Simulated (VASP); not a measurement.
Level of theory: r2SCAN meta-GGA, VASP's PBE PAW potentials (set 64) (plane waves; VASP 6.6.1).

VASP input:

**INCAR**
```
# general
SYSTEM  = AlGaN2
PREC    = Accurate
ENCUT   = 520
LREAL   = .FALSE.
LASPH   = .TRUE.

# electronic loop
EDIFF   = 1E-6
NELM    = 100
ALGO    = Normal
LMAXMIX = 4
LMIXTAU = .TRUE.

# smearing
ISMEAR  = 0
SIGMA   = 0.05

# functional
METAGGA = R2SCAN

# ions
IBRION  = 2
NSW     = 60
ISIF    = 3
EDIFFG  = -0.02

# output
LWAVE   = .FALSE.
LCHARG  = .FALSE.
```

**KPOINTS**
```
Automatic mesh
0
gamma
7 7 4
```

### POSCAR
```
AlGaN2
1.0
  3.1454918204   0.0000000000   0.0000000000
 -1.5727459102   2.7240754418   0.0000000000
  0.0000000000   0.0000000000   5.0984859524
Al Ga N
1 1 2
Cart
  1.5727459102   2.7240754418   5.0966594948
  1.5727474829   0.9080242392   2.5351736191
  1.5727474829   0.9080242392   0.5748978082
 -1.5727459102   2.7240754418   3.1954720770
```

POTCAR, in this order: Al Ga_d N (PBE.64 set). Program: vasp_std.

**Question.** Estimate the energy per atom (σ→0).

**Answer.** 
```yaml
energy per atom (σ→0): -10.276 eV/atom
```

### OSZICAR
```
...
DAV:   4    -0.411036757930E+02    0.22615E-04   -0.14672E-05   985   0.403E-02    0.285E-03
DAV:   5    -0.411036939085E+02   -0.18115E-04   -0.20454E-06   765   0.172E-02    0.164E-03
DAV:   6    -0.411036818064E+02    0.12102E-04   -0.70152E-07   732   0.102E-02    0.588E-04
DAV:   7    -0.411036900948E+02   -0.82884E-05   -0.24643E-07   487   0.579E-03    0.263E-04
DAV:   8    -0.411036858436E+02    0.42512E-05   -0.56155E-08   485   0.306E-03    0.197E-04
DAV:   9    -0.411036876584E+02   -0.18148E-05   -0.86136E-09   484   0.128E-03    0.829E-05
DAV:  10    -0.411036867340E+02    0.92442E-06   -0.47761E-09   479   0.841E-04
   5 F= -.41103687E+02 E0= -.41103687E+02  d E =-.122415E-04
```

The structure comes from a computed database's AlGaN2 entry (P3m1); how it stands against other phases isn't given here. This run relaxes it. Symmetry was kept, so distortions that lower it aren't found. The start is the result of an earlier pass.
